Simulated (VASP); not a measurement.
Here is the system:

```
CELL_PARAMETERS angstrom
      0.00000     3.22491     3.22491
      3.22491     0.00000     3.22491
      3.22491     3.22491     0.00000
ATOMIC_POSITIONS crystal
  Li 0.25000 0.25000 0.25000
  Li 0.75000 0.75000 0.75000
  Te 0.00000 0.00000 0.00000
```

These are PBEsol GGA, VASP's PBE PAW potentials (set 64) (plane waves; VASP) values and carry that method's errors. Numerical set-up: 520 eV cut-off, Gaussian smearing of 0.050 eV, potentials Li_sv Te.

Unless said otherwise, spin-orbit coupling is left out, though it shifts the bands of the heavy elements here.

Q: What does the run give for the band gap (along the path) with the smallest direct gap where there is one?

A: 
```yaml
band gap (along the path): 2.34 eV
smallest direct gap (along the path): 3.14 eV
```

Total energies compare only between runs with the same potentials, cut-off and functional.

The compound is Li2Te in the antifluorite structure. It was relaxed first.
